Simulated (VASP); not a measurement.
# 1T-ZrS2 monolayer and its bilayer, part 3 of 6

What are the lattice, gap and band positions of 1T-ZrS2 monolayer, and what does a second sheet change?

VASP 6.6.1, plane waves and PAW; the level of theory is named at each step.

So far, gap on the k-mesh (eV): step 2 (relaxing the monolayer) 1.10.

## Step 6: The slab in a field, field 0.1

Level of this step: PBE with D3(BJ); plane waves and PAW (Zr_sv, S) (VASP).

INCAR

```
SYSTEM = ZrS2
PREC = Normal
ENCUT = 350
EDIFF = 1E-06
NELM = 120
ISMEAR = 0
SIGMA = 0.03
LREAL = .FALSE.
ALGO = Fast
GGA = PE
IVDW = 12
NBANDS = 18
LASPH = .TRUE.
LORBIT = 11
LWAVE = .FALSE.
LCHARG = .FALSE.
KPAR = 4
IDIPOL = 3
LDIPOL = .TRUE.
DIPOL = 0.5 0.5 0.5
EFIELD = 0.1
```

POSCAR

```
ZrS2
1.0
    3.6424902635      0.0000000000      0.0000000000
   -1.8212451317      3.1544891012      0.0000000000
    0.0000000000      0.0000000000     22.0000000000
Zr S
1 2
Direct
    0.0000000000      0.0000000000      0.5000000000
    0.3333333333      0.6666666667      0.4335309668
    0.6666666667      0.3333333333      0.5664690332
```

KPOINTS

```
Automatic mesh
0
Gamma
9 9 1
0 0 0
```

The projector-augmented-wave data sets are Zr_sv and S (PBE family, release 64).

The run is started by

```console
$ mpirun -np 4 vasp_std
```

Log:

```text
[... set-up lines as in an earlier step ...]
 entering main loop
       N       E                     dE             d eps       ncg     rms          rms(c)
DAV:   1     0.139023088174E+03    0.13902E+03   -0.91103E+03   544   0.750E+02
DAV:   2    -0.735858770655E+01   -0.14638E+03   -0.14427E+03   584   0.205E+02
DAV:   3    -0.231854379589E+02   -0.15827E+02   -0.15784E+02   786   0.601E+01
DAV:   4    -0.235320180560E+02   -0.34658E+00   -0.34606E+00   618   0.940E+00
[...]
RMM:  22    -0.214220376790E+02   -0.45939E-05   -0.60974E-06   559   0.118E-02    0.274E-03
RMM:  23    -0.214220391973E+02   -0.15183E-05   -0.33834E-06   524   0.922E-03    0.163E-03
RMM:  24    -0.214220395507E+02   -0.35342E-06   -0.18701E-06   430   0.751E-03
   1 F= -.22161448E+02 E0= -.22161448E+02  d E =-.458358E-30
```

Run time: 13 s. Hardware: 4 MPI ranks of AMD EPYC 7R43, shared host; peak memory 0.69 GiB.

OUTCAR, selected parts (step 6):

```text
 Edisp (eV)   -0.73941

  Total       0.00647     0.00647    -0.11226     0.00000     0.00000    -0.00000
  in kB       0.04102     0.04102    -0.71149     0.00000     0.00000    -0.00000
  external pressure =       -0.21 kB  Pullay stress =        0.00 kB

 POSITION                                       TOTAL-FORCE (eV/Angst)
 -----------------------------------------------------------------------------------
      0.00000      0.00000     11.00000        -0.000000     -0.000000     -0.040290
     -0.00000      2.10299      9.53768        -0.000000      0.000000      0.015531
      1.82125      1.05150     12.46232         0.000000      0.000000      0.024759
 -----------------------------------------------------------------------------------
    total drift:                                0.000000      0.000000      0.000625

  FREE ENERGIE OF THE ION-ELECTRON SYSTEM (eV)
  ---------------------------------------------------
  free  energy   TOTEN  =       -22.1614478383 eV

  energy  without entropy=      -22.1614478383  energy(sigma->0) =      -22.16144784

[... 2 parts as in an earlier step ...]

[... 1 further part left out ...]
[key lines of the parts left out:]
E-fermi :  -3.2057
```

This step gave:

```yaml
fermi_energy: -3.206 eV
dipole_moment: 0, 0, 0.03009 e·Å
```

Energy at zero smearing: -22.16145 eV.

## Step 7: With spin-orbit coupling

This step: PBE with D3(BJ), spin-orbit coupling; plane waves and PAW (Zr_sv, S) (VASP 6.6.1).

For heavy elements spin-orbit coupling shifts the highest filled levels.

Changes to INCAR since step 6:

```diff
@@ -11,5 +11,9 @@
 IVDW = 12
-NBANDS = 18
+LNONCOLLINEAR = .TRUE.
+MAGMOM = 0 0 0 0 0 0 0 0 0
+NBANDS = 36
+GGA_COMPAT = .FALSE.
 LASPH = .TRUE.
-LORBIT = 11
+LSORBIT = .TRUE.
+LMAXMIX = 4
 LWAVE = .FALSE.
@@ -20,2 +24 @@
 DIPOL = 0.5 0.5 0.5
-EFIELD = 0.1
```

POSCAR is that of step 6.

KPOINTS is that of step 6.

KPOINTS_OPT

```
Line mode
14
Line-mode
Reciprocal
  0.00000000   0.00000000   0.00000000 GAMMA
  0.50000000   0.00000000   0.00000000 M

  0.50000000   0.00000000   0.00000000 M
  0.33333333   0.33333333   0.00000000 K

  0.33333333   0.33333333   0.00000000 K
  0.00000000   0.00000000   0.00000000 GAMMA
```

The run is started by

```console
$ mpirun -np 4 vasp_ncl
```

Log:

```text
[... set-up lines as in an earlier step ...]
 entering main loop
       N       E                     dE             d eps       ncg     rms          rms(c)
DAV:   1     0.165850119944E+03    0.16585E+03   -0.85343E+03  1096   0.757E+02
DAV:   2    -0.125897912718E+01   -0.16711E+03   -0.16017E+03  1192   0.220E+02
DAV:   3    -0.223151873833E+02   -0.21056E+02   -0.20833E+02  1324   0.698E+01
DAV:   4    -0.235775370132E+02   -0.12623E+01   -0.12573E+01  1376   0.163E+01
DAV:   5    -0.236138120339E+02   -0.36275E-01   -0.36265E-01  1264   0.221E+00    0.168E+01
RMM:   6    -0.214932672843E+02    0.21205E+01   -0.42186E+00  1004   0.108E+01    0.799E+00
RMM:   7    -0.214937337465E+02   -0.46646E-03   -0.17801E+00  1189   0.605E+00    0.332E+00
RMM:   8    -0.215092698874E+02   -0.15536E-01   -0.40056E-01  1172   0.380E+00    0.108E+00
RMM:   9    -0.214845287570E+02    0.24741E-01   -0.16078E-01  1364   0.200E+00    0.523E-01
RMM:  10    -0.214891748837E+02   -0.46461E-02   -0.60613E-02  1480   0.100E+00    0.453E-01
RMM:  11    -0.214894249280E+02   -0.25004E-03   -0.21314E-02  1471   0.601E-01    0.307E-01
WARNING in EDDRMM: call to ZHEGV failed, returncode =   6  3     23
RMM:  12    -0.214901241524E+02   -0.69922E-03   -0.78713E-03  1524   0.390E-01    0.254E-01
RMM:  13    -0.214899161975E+02    0.20795E-03   -0.31295E-03  1436   0.377E-01    0.113E-01
RMM:  14    -0.214901726135E+02   -0.25642E-03   -0.14790E-03  1546   0.178E-01    0.268E-02
RMM:  15    -0.214903352859E+02   -0.16267E-03   -0.65145E-04  1523   0.107E-01    0.355E-02
RMM:  16    -0.214904462846E+02   -0.11100E-03   -0.27608E-04  1583   0.717E-02    0.176E-02
RMM:  17    -0.214905887164E+02   -0.14243E-03   -0.13025E-04  1607   0.481E-02    0.112E-02
RMM:  18    -0.214907365350E+02   -0.14782E-03   -0.62344E-05  1535   0.317E-02    0.457E-03
RMM:  19    -0.214907903835E+02   -0.53849E-04   -0.26470E-05  1509   0.225E-02    0.244E-03
WARNING in EDDRMM: call to ZHEGV failed, returncode =   6  3     26
RMM:  20    -0.214908171382E+02   -0.26755E-04   -0.11981E-05  1365   0.152E-02    0.261E-03
RMM:  21    -0.214908422591E+02   -0.25121E-04   -0.55539E-06  1245   0.107E-02    0.161E-03
RMM:  22    -0.214908459124E+02   -0.36533E-05   -0.26000E-06  1103   0.777E-03    0.206E-03
RMM:  23    -0.214908479847E+02   -0.20723E-05   -0.13745E-06  1031   0.641E-03    0.104E-03
RMM:  24    -0.214908484831E+02   -0.49841E-06   -0.71157E-07   946   0.551E-03
   1 F= -.22230257E+02 E0= -.22230257E+02  d E =-.435214E-44  mag=    -0.0000     0.0000    -0.0000
 Start KPOINTS_OPT (optional k-point list driver)
k-point batch [1-12\42]
       N       E                     dE             ncg
DAV:   1    -0.258333651513E+04   -0.52647E+04     1080
DAV:   2    -0.466590307357E+04   -0.20826E+04     1172
DAV:   3    -0.492648608167E+04   -0.26058E+03     1320
DAV:   4    -0.494317043987E+04   -0.16684E+02     1360
DAV:   5    -0.494381214640E+04   -0.64171E+00     1344
DAV:   6    -0.494382002095E+04   -0.78745E-02     1216
DAV:   7    -0.494382026717E+04   -0.24622E-03     1360
DAV:   8    -0.494382027453E+04   -0.73625E-05     1208
DAV:   9    -0.494382027477E+04   -0.23501E-06      864
[...]
k-point batch [37-42\42]
       N       E                     dE             ncg
DAV:   1     0.167422320453E+04   -0.16776E+04      552
DAV:   2     0.667252473645E+03   -0.10070E+04      560
DAV:   3     0.534917373974E+03   -0.13234E+03      648
DAV:   4     0.524800681720E+03   -0.10117E+02      712
DAV:   5     0.524428911156E+03   -0.37177E+00      652
DAV:   6     0.524423233043E+03   -0.56781E-02      604
DAV:   7     0.524423054564E+03   -0.17848E-03      700
DAV:   8     0.524423050250E+03   -0.43142E-05      616
DAV:   9     0.524423050107E+03   -0.14265E-06      464
```

The job ended after 94 s (4 MPI ranks; peak memory 1.6 GiB).

From OUTCAR (step 7):

```text
   k-points           NKPTS =     12   k-points in BZ     NKDIM =     12   number of bands    NBANDS=     36

   NELECT =      24.0000    total number of electrons

 dipolmoment           0.000000      0.000000     -0.000000 electrons x Angstroem

 E-fermi :  -3.1085

 k-point     1 :       0.0000    0.0000    0.0000
  band No.  band energies     occupation
    ...
     20      -4.3483      1.00000
     21      -3.4813      1.00000
     22      -3.4813      1.00000
     23      -3.3988      1.00000
     24      -3.3988      1.00000
     25      -1.7626      0.00000
     26      -1.7626      0.00000
     27      -1.7589      0.00000
     28      -1.7589      0.00000
     29      -0.8891      0.00000
    ...

 Edisp (eV)   -0.73941

  Total       0.00263     0.00263    -0.11153     0.00000     0.00000    -0.00000
  in kB       0.01670     0.01670    -0.70687     0.00000     0.00000    -0.00000
  external pressure =       -0.22 kB  Pullay stress =        0.00 kB

 POSITION                                       TOTAL-FORCE (eV/Angst)
 -----------------------------------------------------------------------------------
      0.00000      0.00000     11.00000         0.000000      0.000000      0.000000
     -0.00000      2.10299      9.53768        -0.000000      0.000000     -0.004610
      1.82125      1.05150     12.46232         0.000000     -0.000000      0.004610
 -----------------------------------------------------------------------------------
    total drift:                                0.000000      0.000000      0.000000

  FREE ENERGIE OF THE ION-ELECTRON SYSTEM (eV)
  ---------------------------------------------------
  free  energy   TOTEN  =       -22.2302567707 eV

  energy  without entropy=      -22.2302567707  energy(sigma->0) =      -22.23025677

 vacuum level on the upper side and lower side of the slab         2.881         2.881

 Spin-Orbit-Coupling matrix elements
 Ion:    1  E_soc:     -0.1362751
 Ion:    2  E_soc:     -0.0021434
 Ion:    3  E_soc:     -0.0021434

[... 7 parts as in an earlier step ...]

[... 8 further parts left out ...]
```

Numbers from this step:

```yaml
free_energy_toten: -22.23 eV
fermi_energy: -3.108 eV
least_gap_on_mesh_and_path: 1.036 eV
least_direct_gap_on_mesh_and_path: 1.636 eV
dipole_moment: 0, 0, 0 e·Å
```

On-site spin-orbit energy by atom:

```
atom  on-site spin-orbit energy (eV)
 Zr1                          -0.136
  S2                          -0.002
  S3                          -0.002
```

Electronic bands along the path, in eV, zero at the valence-band top; v1 is the highest filled band, c1 the lowest empty one:

```
          point     v4     v3     v2     v1    c1    c2    c3    c4
              Γ  -0.08  -0.08   0.00   0.00  1.64  1.64  1.64  1.64
0.54 of the way  -0.94  -0.94  -0.61  -0.61  1.37  1.37  2.90  2.90
              M  -1.26  -1.26  -0.96  -0.96  1.04  1.04  3.41  3.41
0.54 of the way  -1.93  -1.93  -1.33  -1.33  1.84  1.84  3.30  3.30
              K  -1.91  -1.91  -1.64  -1.64  2.41  2.41  3.09  3.09
0.54 of the way  -1.46  -1.46  -0.52  -0.52  2.03  2.03  2.26  2.26
              Γ  -0.08  -0.08   0.00   0.00  1.64  1.64  1.64  1.64
```

The path shows an indirect gap of 1.04 eV (valence top at Γ, conduction bottom at M). The least direct gap is 1.64 eV.

## Step 8: A rigid stacking

This step: PBE with D3(BJ); plane waves and PAW (Zr_sv, S) (VASP 6.6.1).

System of this step: bilayer of 1T-ZrS2 monolayer. The cell holds 6 atoms: 2 Zr and 4 S. Its edges and angles: a = 3.642 Å, b = 3.642 Å, c = 25.949 Å, α = 90.0°, β = 90.0°, γ = 120.0°. upper sheet same orientation, shifted by (0.00, 0.00). Vacuum lies along c.

Two rigid sheets are set at a typed distance in several high-symmetry stackings, to find where to start. The upper sheet is shifted or turned in the plane and never flipped over.

INCAR

```
SYSTEM = ZrS2
PREC = Normal
ENCUT = 350
EDIFF = 1E-05
NELM = 120
ISMEAR = 0
SIGMA = 0.03
LREAL = .FALSE.
ALGO = Fast
GGA = PE
IVDW = 12
NBANDS = 30
LASPH = .TRUE.
LORBIT = 11
LWAVE = .FALSE.
LCHARG = .FALSE.
KPAR = 4
IDIPOL = 3
LDIPOL = .TRUE.
DIPOL = 0.5 0.5 0.5
```

POSCAR

```
ZrS2
1.0
    3.6424902635      0.0000000000      0.0000000000
   -1.8212451317      3.1544891012      0.0000000000
    0.0000000000      0.0000000000     25.9492749216
Zr S
2 4
Direct
    0.0000000000      0.0000000000      0.3839151100
    0.0000000000      0.0000000000      0.6160848900
    0.3333333300      0.6666666700      0.3275621400
    0.6666666700      0.3333333300      0.4402680800
    0.3333333300      0.6666666700      0.5597319200
    0.6666666700      0.3333333300      0.6724378600
```

KPOINTS is that of step 7.

The run is started by

```console
$ mpirun -np 4 vasp_std
```

Log:

```text
[banner, memory and clock lines left out]
running    4 mpi-ranks, on    1 nodes
 distrk:  each k-point on    1 cores,    4 groups
 distr:  one band on    1 cores,    1 groups

 POSCAR found type information on POSCAR ZrS
 POSCAR found :  2 types and       6 ions
 LDA part: xc-table for (Slater+PW92), standard interpolation
 POSCAR, INCAR and KPOINTS ok, starting setup
 FFT: planning ... GRIDC
 FFT: planning ... GRID_SOFT
 FFT: planning ... GRID
 WAVECAR not read
 entering main loop
       N       E                     dE             d eps       ncg     rms          rms(c)
DAV:   1     0.338740430778E+03    0.33874E+03   -0.18567E+04   864   0.986E+02
DAV:   2    -0.901397405371E+01   -0.34775E+03   -0.33758E+03   948   0.284E+02
DAV:   3    -0.444466742865E+02   -0.35433E+02   -0.35068E+02  1074   0.787E+01
DAV:   4    -0.469424662799E+02   -0.24958E+01   -0.24897E+01  1170   0.192E+01
DAV:   5    -0.470339552921E+02   -0.91489E-01   -0.91476E-01  1062   0.287E+00    0.229E+01
RMM:   6    -0.427089332492E+02    0.43250E+01   -0.12186E+01   847   0.141E+01    0.110E+01
RMM:   7    -0.429488220817E+02   -0.23989E+00   -0.72992E+00  1001   0.917E+00    0.490E+00
RMM:   8    -0.430226642039E+02   -0.73842E-01   -0.28599E+00   831   0.759E+00    0.305E+00
RMM:   9    -0.428100780578E+02    0.21259E+00   -0.93621E-01   934   0.481E+00    0.998E-01
RMM:  10    -0.428301202643E+02   -0.20042E-01   -0.27141E-01  1194   0.181E+00    0.844E-01
RMM:  11    -0.428344132883E+02   -0.42930E-02   -0.71444E-02  1245   0.852E-01    0.875E-01
RMM:  12    -0.428362191319E+02   -0.18058E-02   -0.30931E-02  1265   0.511E-01    0.102E+00
RMM:  13    -0.428476357811E+02   -0.11417E-01   -0.27523E-02  1168   0.632E-01    0.157E+00
RMM:  14    -0.428373087411E+02    0.10327E-01   -0.22805E-01  1363   0.224E+00    0.101E+00
RMM:  15    -0.428411188572E+02   -0.38101E-02   -0.15108E-02  1191   0.472E-01    0.120E+00
RMM:  16    -0.428429667850E+02   -0.18479E-02   -0.27103E-03  1174   0.218E-01    0.132E+00
RMM:  17    -0.428455163415E+02   -0.25496E-02   -0.17957E-03  1170   0.136E-01    0.142E+00
RMM:  18    -0.428365223960E+02    0.89939E-02   -0.68934E-03  1212   0.339E-01    0.114E+00
RMM:  19    -0.428294066329E+02    0.71158E-02   -0.27105E-02  1364   0.674E-01    0.401E-01
RMM:  20    -0.428294811077E+02   -0.74475E-04   -0.32720E-03  1221   0.244E-01    0.221E-01
RMM:  21    -0.428303662928E+02   -0.88519E-03   -0.71655E-03  1335   0.370E-01    0.244E-01
RMM:  22    -0.428299488981E+02    0.41739E-03   -0.87302E-04  1067   0.148E-01    0.152E-01
RMM:  23    -0.428298568713E+02    0.92027E-04   -0.83671E-04  1107   0.109E-01    0.699E-02
RMM:  24    -0.428299156963E+02   -0.58825E-04   -0.22595E-04  1118   0.726E-02    0.132E-02
RMM:  25    -0.428299477939E+02   -0.32098E-04   -0.66661E-05   809   0.371E-02    0.248E-02
RMM:  26    -0.428299554385E+02   -0.76446E-05   -0.64752E-06   528   0.170E-02
   1 F= -.44581783E+02 E0= -.44581783E+02  d E =-.671141E-18
```

Elapsed: 24 s, on 4 MPI ranks; peak memory 0.79 GiB.

OUTCAR, selected parts (step 8):

```text
   k-points           NKPTS =     12   k-points in BZ     NKDIM =     12   number of bands    NBANDS=     30

   ENCUT  =  350.0 eV  25.72 Ry    5.07 a.u.   5.56  5.56 39.58*2*pi/ulx,y,z

   NELECT =      48.0000    total number of electrons

 E-fermi :  -1.2110

 k-point     1 :       0.0000    0.0000    0.0000
  band No.  band energies     occupation
    ...
     20      -1.8566      2.00000
     21      -1.4411      2.00000
     22      -1.4411      2.00000
     23      -1.3861      2.00000
     24      -1.3861      2.00000
     25       0.2758      0.00000
     26       0.2758      0.00000
     27       0.2895      0.00000
     28       0.2895      0.00000
     29       1.0786      0.00000
    ...

 Edisp (eV)   -1.75183

  Total      -0.25461    -0.25461    -0.76016    -0.00000     0.00000    -0.00000
  in kB      -1.36817    -1.36817    -4.08472    -0.00000     0.00000    -0.00000
  external pressure =       -2.27 kB  Pullay stress =        0.00 kB

 POSITION                                       TOTAL-FORCE (eV/Angst)
 -----------------------------------------------------------------------------------
      0.00000      0.00000      9.96232         0.000000      0.000000      0.048121
      0.00000      0.00000     15.98696         0.000000     -0.000000     -0.048121
     -0.00000      2.10299      8.50000         0.000000     -0.000000     -0.000217
      1.82125      1.05150     11.42464        -0.000000      0.000000      0.052059
     -0.00000      2.10299     14.52464         0.000000      0.000000     -0.052059
      1.82125      1.05150     17.44927        -0.000000      0.000000      0.000217
 -----------------------------------------------------------------------------------
    total drift:                                0.000000     -0.000000     -0.000000

  FREE ENERGIE OF THE ION-ELECTRON SYSTEM (eV)
  ---------------------------------------------------
  free  energy   TOTEN  =       -44.5817834462 eV

  energy  without entropy=      -44.5817834462  energy(sigma->0) =      -44.58178345

 vacuum level on the upper side and lower side of the slab         4.761         4.761

[... 2 parts as in an earlier step ...]

[... 14 further parts left out ...]
```

Numbers from this step:

- electronic cycles: 26
- electrons: 48
- free energy (TOTEN): -44.58 eV
- Fermi energy: -1.211 eV
- gap on the k-mesh: 1.041 eV
- least direct gap on the k-mesh: 1.662 eV

Force by atom:

```
atom  x (eV/Å)  y (eV/Å)  z (eV/Å)    size
 Zr1    0.0000    0.0000    0.0481  0.0481
 Zr2    0.0000    0.0000   -0.0481  0.0481
  S3    0.0000    0.0000   -0.0002  0.0002
  S4    0.0000    0.0000    0.0521  0.0521
  S5    0.0000    0.0000   -0.0521  0.0521
  S6    0.0000    0.0000    0.0002  0.0002
```

Energy at zero smearing: -44.58178 eV.

## Step 9: A rigid stacking

INCAR is that of step 8.

POSCAR

```
ZrS2
1.0
    3.6424902635      0.0000000000      0.0000000000
   -1.8212451317      3.1544891012      0.0000000000
    0.0000000000      0.0000000000     25.9492749216
Zr S
2 4
Direct
    0.0000000000      0.0000000000      0.3839151100
    0.3333333300      0.6666666700      0.6160848900
    0.3333333300      0.6666666700      0.3275621400
    0.6666666700      0.3333333300      0.4402680800
    0.6666666700      0.3333333300      0.5597319200
    0.0000000000      1.0000000000      0.6724378600
```

KPOINTS is that of step 8.

The run is started by

```console
$ mpirun -np 4 vasp_std
```

Log:

```text
[... set-up lines as in an earlier step ...]
 entering main loop
       N       E                     dE             d eps       ncg     rms          rms(c)
DAV:   1     0.340158733576E+03    0.34016E+03   -0.18581E+04   856   0.985E+02
DAV:   2    -0.900632467968E+01   -0.34917E+03   -0.34023E+03   992   0.284E+02
DAV:   3    -0.442768523919E+02   -0.35271E+02   -0.34909E+02  1082   0.788E+01
DAV:   4    -0.468105852327E+02   -0.25337E+01   -0.25278E+01  1154   0.195E+01
[...]
RMM:  35    -0.427475271202E+02   -0.15067E-04   -0.18332E-05   657   0.224E-02    0.115E-02
RMM:  36    -0.427475432436E+02   -0.16123E-04   -0.17609E-05   570   0.193E-02    0.114E-02
RMM:  37    -0.427475503609E+02   -0.71173E-05   -0.13289E-05   535   0.183E-02
   1 F= -.44494353E+02 E0= -.44494353E+02  d E =-.659590E-34
```

Wall time 37 s (4 MPI ranks); peak memory 0.79 GiB; 2.3 min of CPU time.

From OUTCAR (step 9):

```text
 Edisp (eV)   -1.74680

  Total      -0.32509    -0.32509     0.17344    -0.00000     0.00000     0.00000
  in kB      -1.74690    -1.74690     0.93198    -0.00000     0.00000     0.00000
  external pressure =       -0.85 kB  Pullay stress =        0.00 kB

 POSITION                                       TOTAL-FORCE (eV/Angst)
 -----------------------------------------------------------------------------------
      0.00000      0.00000      9.96232        -0.000000      0.000000      0.037740
     -0.00000      2.10299     15.98696        -0.000000     -0.000000     -0.037740
     -0.00000      2.10299      8.50000         0.000000     -0.000000     -0.002845
      1.82125      1.05150     11.42464        -0.000000      0.000000     -0.201332
      1.82125      1.05150     14.52464         0.000000      0.000000      0.201332
      0.00000      0.00000     17.44927        -0.000000      0.000000      0.002845
 -----------------------------------------------------------------------------------
    total drift:                                0.000022     -0.000013     -0.000010

  FREE ENERGIE OF THE ION-ELECTRON SYSTEM (eV)
  ---------------------------------------------------
  free  energy   TOTEN  =       -44.4943534139 eV

  energy  without entropy=      -44.4943534139  energy(sigma->0) =      -44.49435341

[... 2 parts as in an earlier step ...]

[... 1 further part left out ...]
[key lines of the parts left out:]
E-fermi :  -1.1129
```

Energy at zero smearing: -44.49435 eV.

(Continued in part 4 of 6.)

[Lines on the potential files, build, host, timing and source positions are cut from VASP's logs without a mark.]

[Logs are printed without paths, hosts, clocks, repeated set-up lines and the standing remarks that a program may print on its own settings, such as how far it seeks lower states.]

[Hosts, paths, dates, database ids (printed as entryN), source tags and the programs' standing remarks are cut or masked in the printed files.]

[Runs that stopped without an error message from VASP are left out.]

[In band tables of VASP the shares of atoms and orbitals are scaled to a sum of 1 inside the atoms' spheres.]
